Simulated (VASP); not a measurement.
Enthalpies of AlP started in several structure types, each of which keeps its space group, in meV/atom over the zinc blende form. These are PBEsol GGA, VASP's PBE PAW potentials (set 64) (plane waves; VASP 6.6.1) values and carry that method's errors.

```tsv
P (GPa)	zinc blende	CsCl type	wurtzite	NiAs type
0	0	628	3	169
5	0	458	4	33
10	0	298	4	-93
20	0	0	3	-323
30	0	-286	3	-532
45	0	-666	3	-817
```

Task: Which of these forms is stable at each pressure?

Result: The zinc blende form is lowest at zero pressure; NiAs type takes over from zinc blende near 6 GPa (by linear interpolation, static lattice, among these forms alone).

Structures that changed their space group on the way, and pressures that one of them lacks, are left out.
